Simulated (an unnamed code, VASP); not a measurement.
# BeAsPt: VASP beside the unnamed code, part 2 of 2

Aim: how closely do two programs agree when they are given the same cell, functional and k mesh? The cell is generated by rule, not measured, and may not be a known phase. The cell is taken from a series of runs on this material, whose earlier steps may have relaxed, scaled, displaced or heated it; both programs get it as it stands.

VASP 6.6.1 and the unnamed code.

So far: Set-up; VASP: zone-centre phonons, PBEsol.

## 2. VASP: zone-centre phonons, PBEsol (continued)

Level of this step: PBEsol; plane waves and PAW (Be, As, Pt); invented cell (VASP).

Numbers of over 12 decimals in the logs are rounded to 6 here.

Parts of OUTCAR (step 2):

```text
ion  position               nearest neighbor table
   1  0.000  0.000  0.500-   5 2.82   6 2.82   5 2.82   6 2.82   5 2.82   6 2.82
   2  0.000  0.000  0.000-   5 2.81   6 2.81   5 2.81   6 2.81   5 2.81   6 2.81
   3  0.667  0.333  0.725-   5 2.46   5 2.46   5 2.46   4 2.47
   4  0.667  0.333  0.275-   6 2.46   6 2.46   6 2.46   3 2.47
   5  0.333  0.667  0.750-   3 2.46   3 2.46   3 2.46   6 2.74   6 2.75   2 2.81   2 2.81   2 2.81
                             1 2.82   1 2.82   1 2.82
   6  0.333  0.667  0.250-   4 2.46   4 2.46   4 2.46   5 2.74   5 2.75   2 2.81   2 2.81   2 2.81
                             1 2.82   1 2.82   1 2.82

  LATTYP: Found a hexagonal cell.
 ALAT       =     4.2566219972
 C/A-ratio  =     1.2899374971

 Subroutine GETGRP returns: Found 12 space group operations
 (whereof 12 operations were pure point group operations)

The static configuration has the point symmetry D_3h.

 Found     60 irreducible k-points:

   k-points           NKPTS =     60   k-points in BZ     NKDIM =     60   number of bands    NBANDS=     23

   dimension x,y,z NGX =    36 NGY =   36 NGZ =   48
   dimension x,y,z NGXF=    72 NGYF=   72 NGZF=   96

   ENCUT  =  600.0 eV  44.10 Ry    6.64 a.u.   8.50  8.50 10.97*2*pi/ulx,y,z

   NELECT =      34.0000    total number of electrons

 k-points in reciprocal lattice and weights: Automatic mesh
   0.00000000  0.00000000  0.00000000       0.002
   0.11111111 -0.00000000  0.00000000       0.009
   0.22222222  0.00000000  0.00000000       0.009
   0.33333333  0.00000000  0.00000000       0.009
   0.44444444  0.00000000  0.00000000       0.009
   0.11111111  0.11111111  0.00000000       0.009
   0.22222222  0.11111111  0.00000000       0.019
   0.33333333  0.11111111  0.00000000       0.019
   0.44444444  0.11111111  0.00000000       0.009
[...]
0.33333333  0.22222222  0.50000000       0.019
   0.33333333  0.33333333  0.50000000       0.003

 average (electrostatic) potential at core
       1 -32.9014       2 -32.9080       3 -46.6773       4 -46.6773       5 -65.9110
       6 -65.9110

 Eigenvectors and eigenvalues of the dynamical matrix
 ----------------------------------------------------

   1 f  =    6.444277 THz    40.490585 2PiTHz  214.957933 cm-1    26.651375 meV
             X         Y         Z           dx          dy          dz
      0.000000  0.000000  2.745388     0.000000   -0.000000    0.000000
      0.000000  0.000000  0.000000     0.000000   -0.000000    0.000000
      2.128311  1.228781  3.979220    -0.000000    0.000000   -0.706514
      2.128311  1.228781  1.511556    -0.000000    0.000000    0.706514
     -0.000000  2.457562  4.118964     0.000000   -0.000000   -0.028947
     -0.000000  2.457562  1.371813    -0.000000   -0.000000    0.028947

   2 f  =    6.240984 THz    39.213257 2PiTHz  208.176807 cm-1    25.810623 meV
             X         Y         Z           dx          dy          dz
      0.000000  0.000000  2.745388    -0.000000    0.149911   -0.000000
      0.000000  0.000000  0.000000    -0.000000    0.112835    0.000000
      2.128311  1.228781  3.979220     0.000001   -0.602764   -0.000000
      2.128311  1.228781  1.511556     0.000001   -0.602764    0.000000
     -0.000000  2.457562  4.118964    -0.000001    0.345070   -0.000000
     -0.000000  2.457562  1.371813    -0.000001    0.345070    0.000000

   3 f  =    6.240984 THz    39.213257 2PiTHz  208.176807 cm-1    25.810623 meV
             X         Y         Z           dx          dy          dz
      0.000000  0.000000  2.745388     0.149911    0.000000    0.000000
      0.000000  0.000000  0.000000     0.112835    0.000000   -0.000000
      2.128311  1.228781  3.979220    -0.602764   -0.000001    0.000000
      2.128311  1.228781  1.511556    -0.602764   -0.000001   -0.000000
     -0.000000  2.457562  4.118964     0.345070    0.000001   -0.000000
     -0.000000  2.457562  1.371813     0.345070    0.000001    0.000000

   4 f  =    5.346131 THz    33.590733 2PiTHz  178.327744 cm-1    22.109812 meV
             X         Y         Z           dx          dy          dz
      0.000000  0.000000  2.745388    -0.000000    0.000000   -0.000000
      0.000000  0.000000  0.000000    -0.000000    0.000000    0.000000
      2.128311  1.228781  3.979220    -0.000004    0.621090   -0.000000
      2.128311  1.228781  1.511556     0.000004   -0.621090   -0.000000
     -0.000000  2.457562  4.118964     0.000002   -0.338004    0.000000
     -0.000000  2.457562  1.371813    -0.000002    0.338004   -0.000000

   5 f  =    5.346131 THz    33.590733 2PiTHz  178.327744 cm-1    22.109812 meV
             X         Y         Z           dx          dy          dz
      0.000000  0.000000  2.745388     0.000000    0.000000   -0.000000
      0.000000  0.000000  0.000000     0.000000    0.000000    0.000000
      2.128311  1.228781  3.979220     0.621090    0.000004    0.000000
      2.128311  1.228781  1.511556    -0.621090   -0.000004   -0.000000
     -0.000000  2.457562  4.118964    -0.338004   -0.000002   -0.000000
     -0.000000  2.457562  1.371813     0.338004    0.000002    0.000000

   6 f  =    5.083999 THz    31.943710 2PiTHz  169.583962 cm-1    21.025722 meV
             X         Y         Z           dx          dy          dz
      0.000000  0.000000  2.745388     0.000000   -0.000000   -0.771967
      0.000000  0.000000  0.000000     0.000000   -0.000000    0.632933
      2.128311  1.228781  3.979220    -0.000000   -0.000000   -0.028482
      2.128311  1.228781  1.511556    -0.000000    0.000000   -0.028482
     -0.000000  2.457562  4.118964     0.000000    0.000000    0.030330
     -0.000000  2.457562  1.371813    -0.000000   -0.000000    0.030330

   7 f  =    5.073150 THz    31.875539 2PiTHz  169.222058 cm-1    20.980852 meV
             X         Y         Z           dx          dy          dz
      0.000000  0.000000  2.745388     0.000000    0.000000   -0.000000
      0.000000  0.000000  0.000000     0.000000    0.000000    0.000000
      2.128311  1.228781  3.979220     0.000000   -0.000000   -0.028947
      2.128311  1.228781  1.511556    -0.000000    0.000000    0.028947
     -0.000000  2.457562  4.118964    -0.000000    0.000000    0.706514
     -0.000000  2.457562  1.371813    -0.000000   -0.000000   -0.706514

   8 f  =    2.694195 THz    16.928129 2PiTHz   89.868686 cm-1    11.142292 meV
             X         Y         Z           dx          dy          dz
      0.000000  0.000000  2.745388    -0.000000    0.000000    0.119224
      0.000000  0.000000  0.000000     0.000000   -0.000000    0.057071
      2.128311  1.228781  3.979220     0.000000   -0.000000   -0.605328
      2.128311  1.228781  1.511556    -0.000000    0.000000   -0.605328
     -0.000000  2.457562  4.118964    -0.000000   -0.000000    0.353331
     -0.000000  2.457562  1.371813    -0.000000    0.000000    0.353331

   9 f  =    0.416054 THz     2.614143 2PiTHz   13.878059 cm-1     1.720659 meV
             X         Y         Z           dx          dy          dz
      0.000000  0.000000  2.745388    -0.000000    0.000000   -0.000000
      0.000000  0.000000  0.000000    -0.000000    0.000000   -0.000000
      2.128311  1.228781  3.979220     0.000660   -0.338004   -0.000000
      2.128311  1.228781  1.511556    -0.000660    0.338004   -0.000000
     -0.000000  2.457562  4.118964     0.001212   -0.621089   -0.000000
     -0.000000  2.457562  1.371813    -0.001212    0.621089   -0.000000

  10 f  =    0.416054 THz     2.614143 2PiTHz   13.878059 cm-1     1.720659 meV
             X         Y         Z           dx          dy          dz
      0.000000  0.000000  2.745388     0.000000   -0.000000    0.000000
      0.000000  0.000000  0.000000     0.000000   -0.000000    0.000000
      2.128311  1.228781  3.979220     0.338004    0.000660    0.000000
      2.128311  1.228781  1.511556    -0.338004   -0.000660    0.000000
     -0.000000  2.457562  4.118964     0.621089    0.001212    0.000000
     -0.000000  2.457562  1.371813    -0.621089   -0.001212    0.000000

  11 f  =    0.007076 THz     0.044460 2PiTHz    0.236028 cm-1     0.029264 meV
             X         Y         Z           dx          dy          dz
      0.000000  0.000000  2.745388    -0.076092    0.099863    0.000000
      0.000000  0.000000  0.000000    -0.076255    0.100077    0.000000
      2.128311  1.228781  3.979220    -0.221908    0.291234    0.000000
      2.128311  1.228781  1.511556    -0.221908    0.291234    0.000000
     -0.000000  2.457562  4.118964    -0.358629    0.470668    0.000000
     -0.000000  2.457562  1.371813    -0.358629    0.470668    0.000000

  12 f  =    0.007076 THz     0.044460 2PiTHz    0.236028 cm-1     0.029264 meV
             X         Y         Z           dx          dy          dz
      0.000000  0.000000  2.745388    -0.099863   -0.076092    0.000000
      0.000000  0.000000  0.000000    -0.100077   -0.076255    0.000000
      2.128311  1.228781  3.979220    -0.291234   -0.221908    0.000000
      2.128311  1.228781  1.511556    -0.291234   -0.221908    0.000000
     -0.000000  2.457562  4.118964    -0.470668   -0.358629    0.000000
     -0.000000  2.457562  1.371813    -0.470668   -0.358629    0.000000

  13 f/i=    0.014955 THz     0.093968 2PiTHz    0.498861 cm-1     0.061851 meV
             X         Y         Z           dx          dy          dz
      0.000000  0.000000  2.745388    -0.000000    0.000000   -0.124582
      0.000000  0.000000  0.000000    -0.000000    0.000000   -0.127925
      2.128311  1.228781  3.979220    -0.000000    0.000000   -0.364288
      2.128311  1.228781  1.511556    -0.000000    0.000000   -0.364288
     -0.000000  2.457562  4.118964    -0.000000    0.000000   -0.592749
     -0.000000  2.457562  1.371813    -0.000000    0.000000   -0.592749
    [... 43 further lines ...]
     -0.000000  2.457562  4.118964    -0.000003   -0.079820   -0.000000
     -0.000000  2.457562  1.371813    -0.000003   -0.079820    0.000000

 ELASTIC MODULI CONTR FROM IONIC RELAXATION (kBar)
 Direction    XX          YY          ZZ          XY          YZ          ZX
 --------------------------------------------------------------------------------
 XX        -939.8318    921.3834     19.3151     -0.0000      0.0000     -0.0000
 YY         921.3834   -939.8318     19.3151      0.0000      0.0000      0.0000
 ZZ          19.3151     19.3151   -371.3480     -0.0000      0.0000     -0.0000
 XY          -0.0000      0.0000     -0.0000   -930.6076      0.0000      0.0000
 YZ          -0.0000      0.0000      0.0000      0.0000  -4358.0788     -0.0000
 ZX          -0.0000      0.0000     -0.0000      0.0000     -0.0000  -4013.4766
 --------------------------------------------------------------------------------
```

## 3. The unnamed code: zone-centre phonons, PBEsol

Unnamed-code runs on norm-conserving files, of PseudoDojo where its log says so.

The same cell, functional, mesh and smearing now go to the unnamed code, which takes its cutoff from its data sets.

Input file input.yaml:

```yaml
crystal:
  lattice:
    - [4.2566219972, 0.0, 0.0]
    - [-2.1283109986, 3.6863427839, 0.0]
    - [0.0, 0.0, 5.4907763252]
  atoms:
    - { symbol: Be, position: [0.0, 0.0, 0.5] }
    - { symbol: Be, position: [0.0, 0.0, 0.0] }
    - { symbol: As, position: [0.6666666667, 0.3333333333, 0.7247099966] }
    - { symbol: As, position: [0.6666666667, 0.3333333333, 0.2752900034] }
    - { symbol: Pt, position: [0.3333333333, 0.6666666667, 0.7501605389] }
    - { symbol: Pt, position: [0.3333333333, 0.6666666667, 0.2498394611] }
kpoints:
  mp_grid: { grid: [9, 9, 8] }
hamiltonian:
  xc: pbesol
  pseudopotentials: { kind: nc }
scf:
  occupations: { method: methfessel_paxton, width: 0.2 }
output:
  eigenvalues: true
phonons:
  method: dfpt
```

Launch:

```console
$ dft run input.yaml --threads 8 --pin off --max-ram 14336MiB --backend cpu --events-out ev --progress --plain --runs-dir out
```

What it wrote:

```text
Engine: dft, x86_64-unknown-linux-gnu
Pseudopotentials: kind: nc
Pseudopotential: Be, nc, valence charge 4, recommended cutoff 1197.300995 eV (normal), Be.nc.paw (PseudoDojo's, or run here from an input of PseudoDojo's: the run reads no file of this project's for it)
Pseudopotential: As, nc, valence charge 15, recommended cutoff 1142.878222 eV (normal), As.nc.paw (PseudoDojo's, or run here from an input of PseudoDojo's: the run reads no file of this project's for it)
Pseudopotential: Pt, nc, valence charge 18, recommended cutoff 1142.878222 eV (normal), Pt.nc.paw (PseudoDojo's, or run here from an input of PseudoDojo's: the run reads no file of this project's for it)
Functional definition: PBEsol
  exchange = pbesol_x
  correlation = pbesol_c
Crystal: 6 atoms, lattice volume = 86.158 Å³
Basis set: ecut = 1197.300995 eV, 8107 PW (Γ), exchange–correlation on 100×100×128 points (8 copies of the dense FFT grid, shifted against one another)
Bands: 45, of which v1, the nominal top of the filled ones, is band 37 counted from 1 (36 counted from 0)
Symmetry: 12 space group operations
k-points: 185 of 648 (irreducible under 2 space group operations, time reversal used)
Non-local potential: Be, projectors of the file, l = 0: 2, l = 1: 2
Non-local potential: As, projectors of the file, l = 0: 2, l = 1: 2, l = 2: 2
Non-local potential: Pt, projectors of the file, l = 0: 2, l = 1: 2, l = 2: 2, l = 3: 2
Initial density: superposition of atomic densities (chi_scale 0.1, normalization cell, long waves kept (reshape's long-wave potential 0.00 eV rms))
Initial wavefunctions: pseudopotential atomic-orbital guess
Functional: x = pbesol(κ = 0.804, μ = 0.123457), c = pbesol(β = 0.046)
SCF iter   1: F=—  HF=-13627.999924 eV  |F-HF|=—  |Δ(HF+E_count)|=         —  Δρ=1.06e-1  dr2=1.37e1  ethr=3.10e-3  ⟨swp⟩=7.3  Hψ=35527  notcnv=0
preconditioner: auto → Kerker (q_TF=auto, 2.660 Å⁻¹)  [metal: Δε(μ)=0.008 eV  Ē_g=7.967 eV  σ=0.200 eV  W_gap=0.04  n_scr=22 (ndim 8)  ℏωp=23.3 eV  f_vac=0.000  D(μ)=2.43/eV (n_scr^D=20)]
SCF iter   2: F=—  HF=-13625.531258 eV  |F-HF|=—  |Δ(HF+E_count)|=    2.47e0  S|Δr|=    0.00e0  Δρ=2.22e-2  dr2=2.22e-1  ethr=3.10e-3  ⟨swp⟩=3.0  Hψ=18014  notcnv=0  defer=364
SCF iter   3: F=—  HF=-13625.502884 eV  |F-HF|=—  |Δ(HF+E_count)|=   2.84e-2  S|Δr|=    0.00e0  Δρ=1.14e-2  dr2=5.84e-2  ethr=3.00e-4  ⟨swp⟩=2.0  Hψ=10518  notcnv=0  defer=349
SCF iter   4: F=—  HF=-13625.495053 eV  |F-HF|=—  |Δ(HF+E_count)|=   7.83e-3  S|Δr|=    0.00e0  Δρ=1.16e-3  dr2=1.49e-3  ethr=7.89e-5  ⟨swp⟩=2.1  Hψ=11080  notcnv=0  defer=349
SCF iter   5: F=—  HF=-13625.494724 eV  |F-HF|=—  |Δ(HF+E_count)|=   3.29e-4  S|Δr|=    0.00e0  Δρ=2.93e-4  dr2=8.89e-5  ethr=2.02e-6  ⟨swp⟩=2.0  Hψ=13881  notcnv=0  defer=349
SCF iter   6: F=—  HF=-13625.494716 eV  |F-HF|=—  |Δ(HF+E_count)|=   8.05e-6  S|Δr|=    0.00e0  Δρ=6.59e-5  dr2=3.39e-6  ethr=1.20e-7  ⟨swp⟩=2.0  Hψ=12846  notcnv=0  defer=349
SCF iter   7: F=—  HF=-13625.494779 eV  |F-HF|=—  |Δ(HF+E_count)|=   6.34e-5  S|Δr|=    0.00e0  Δρ=1.24e-5  dr2=2.13e-7  ethr=4.58e-9  ⟨swp⟩=2.0  Hψ=13478  notcnv=0  defer=349
SCF iter   8: F=—  HF=-13625.494779 eV  |F-HF|=—  |Δ(HF+E_count)|=   4.34e-8  S|Δr|=    0.00e0  Δρ=2.82e-6  dr2=8.87e-9  ethr=2.87e-10  ⟨swp⟩=2.0  Hψ=11301  notcnv=0  defer=349
SCF iter   9: F=—  HF=-13625.494779 eV  |F-HF|=—  |Δ(HF+E_count)|=   2.68e-9  S|Δr|=    0.00e0  Δρ=4.61e-7  dr2=1.87e-10  ethr=1.20e-11  ⟨swp⟩=2.2  Hψ=12698  notcnv=0  defer=349
SCF iter  10: F=—  HF=-13625.494779 eV  |F-HF|=—  |Δ(HF+E_count)|=  3.27e-11  S|Δr|=    0.00e0  Δρ=1.06e-7  dr2=1.25e-11  ethr=1.00e-12  ⟨swp⟩=12.7  Hψ=49089  notcnv=0
SCF iter  11: F=-13625.494779 eV  HF=-13625.494779 eV  |F-HF|=1.82e-12  |Δ(HF+E_count)|=    0.00e0  S|Δr|=    0.00e0  Δρ=2.93e-8  dr2=5.59e-13  ethr=1.00e-12  ⟨swp⟩=5.1  Hψ=32573  notcnv=0
SCF 1 converged in 11 iterations: F = -13625.494779 eV  dr2 = 5.59e-13
DFPT response loops at Γ: preconditioner auto → Kerker (q_TF=auto, 2.660 Å⁻¹) (partly filled bands, converged f_vac=0.000); β = 1.00, the filter's whole step (`scf.mixing.beta` (0.50) is not read by the response loops under this deck's `scf.mixing.preconditioner`; to damp them name `kerker` or `kerker_dos`, under which they read `scf.mixing.beta`, and type it under 1.00, their step now; both keys bind the ground state too); Broyden in place of MSR1
SCF converged after 11 iterations
Stability not checked: this state was not tested for a lower state beside it, because cold or Methfessel-Paxton smearing, or corrected tetrahedra, fill the levels in a way that the test cannot read (fill_not_monotonic; see scf.lower_state_search)
Free energy (F): -13625.494779 eV
Harris-Foulkes:  -13625.494779 eV  (|F-HF|=1.82e-12)
Internal energy: -13625.492317 eV  (E = F + TS)
E sigma→0 (E₀):  -13625.494164 eV
Entropy (-TS):   -0.002462 eV (-0.410 meV/atom)
Fermi energy:    16.002663 eV
Step filling:    the computed levels leave a gap of 0.0038 eV = 0.0 smearing widths at the electron count; against every level under it full and every level over it empty, smearing changes F+E_penalty+E_count by -1.508 meV and its σ→0 estimate by -0.892 meV
--- Per-component energies (eV) ---
  E_band       = -1166.953110
  E_kinetic    = 6647.457147
  E_local      = -9133.570860  (includes V_loc(G=0)·N_el)
  E_nonlocal   = -2969.232012
  E_hartree    = 3127.271381
  E_xc         = -2697.124698
  E_vxc        = -1966.150149  (∫ρ·V_xc dr)
  E_ewald      = -8600.293274
  E_smearing   = -0.002462  (= −TS)
  E_closure    = 0.000000  (closes the sum)
  Σ components = -13625.494779   (vs F -13625.494779, Δ=0.00e0)
--- Band table (eV; the first three rows and the last of 185) ---
  k-point 0: bands = [... 33 lower, 15.0922, 15.6890, 15.6890, 16.8008, 17.5038, 17.5038, 18.0089, 18.6892, ... 4 higher]
  k-point 1: bands = [... 33 lower, 15.0042, 15.9097, 15.9097, 16.2165, 17.5228, 17.5228, 18.3554, 18.5364, ... 4 higher]
  k-point 2: bands = [... 33 lower, 14.7847, 15.2856, 16.3773, 16.3773, 17.5576, 17.5736, 17.5736, 18.3333, ... 4 higher]
  k-point 184: bands = [... 33 lower, 12.6721, 13.7345, 13.9039, 15.1276, 16.7889, 18.0546, 18.3323, 19.0104, ... 4 higher]
--- Phonons (Γ-DFPT): 8 representative perturbations + reference, on 185 of 648 k-points (Σ response iterations 32) ---
  k mesh reduced under 2 symmetry operations, with k and −k counted as one. Each operation leaves every solved perturbation unchanged. A smaller set is not used because it would not reduce the number of displacements times k-points to solve
  ASR residual: 3.411e-5 → 0.000e0 eV/Å²; symmetrization residual: 1.706e-5 eV/Å²
  ASR residual per site (eV/Å²): 2.87e-5 1.62e-5 5.01e-6 5.01e-6 3.41e-5 3.41e-5
  Γ frequencies (cm⁻¹): -165.96 -165.96 -162.18 -105.03 -105.03 0.00 0.00 0.00 13.59 13.59 90.09 166.26 169.43 176.36 176.36 206.00 206.00 211.61
  non-analytic LO–TO correction: not included (Born effective charges unavailable; polar crystals: no LO–TO splitting at Γ)
```

Elapsed: 1.9 min, on 8 threads of AMD EPYC 9R45 (Zen 5), shared host; peak memory 7.9 GiB.

The column dr2 measures how far the density is from self-consistency, as an energy; F and HF (Harris–Foulkes) agree once it is small.

## 4. Side by side

Known differences besides the potentials themselves: the data sets hold 74 valence electrons in the unnamed code (on norm-conserving files, of PseudoDojo where its log says so) and 34 in VASP; the cutoff is 1197.3 eV in the unnamed code and 600 eV in VASP. Total energies have different zeros and are not compared.

Both answers:

```csv
quantity,unnamed code,VASP,difference
"optical mode 1 to 2 (imaginary, printed as negative) (cm⁻¹)",-166.0,-164.0,-2.0
"optical mode 3 (imaginary, printed as negative) (cm⁻¹)",-162.2,-161.0,-1.2
"optical mode 4 to 5 (imaginary, printed as negative) (cm⁻¹)",-105.0,-101.3,-3.7
optical mode 6 to 7 (cm⁻¹),13.6,13.9,-0.3
optical mode 8 (cm⁻¹),90.1,89.9,+0.25 %
optical mode 9 (cm⁻¹),166.3,169.2,-1.75 %
optical mode 10 (cm⁻¹),169.4,169.6,-0.09 %
optical mode 11 to 12 (cm⁻¹),176.4,178.3,-1.10 %
optical mode 13 to 14 (cm⁻¹),206.0,208.2,-1.05 %
optical mode 15 (cm⁻¹),211.6,215.0,-1.56 %
```

Modes are paired by rising frequency, not by their patterns, so a pair may set unlike modes beside each other; they are those without the splitting of longitudinal modes.

## 5. Outcome

```yaml
r_m_s_difference_of_the_optical_zone_centre_modes_each_program_s_sorted_by_frequency_zone_centre_phonons_pbesol: 2.2 cm⁻¹
difference_in_optical_mode_9_zone_centre_phonons_pbesol: -1.8 %
```

The r.m.s. difference of the optical zone-centre modes, each program's sorted by frequency is 2.2 cm⁻¹ (zone-centre phonons, PBEsol). The data sets hold unlike numbers of valence electrons (74 in the unnamed code and 34 in VASP), so part of the differences may come from the potentials. Among the rows given in per cent, the largest difference of the zone-centre phonons, PBEsol pair is in optical mode 9, -1.8 %. Such differences can come from data sets, numerical settings and the points named under the comparisons, not from the functional's error against experiment.

[Lines on the potential files, build, host, timing and source positions are cut from VASP's logs without a mark.]

[Logs are printed without paths, hosts, clocks, repeated set-up lines and the standing remarks that a program may print on its own settings, such as how far it seeks lower states.]

[Hosts, paths, dates, database ids (printed as entryN), source tags and the programs' standing remarks are cut or masked in the printed files.]

[VASP runs that did not converge can be left out without a line of their own.]
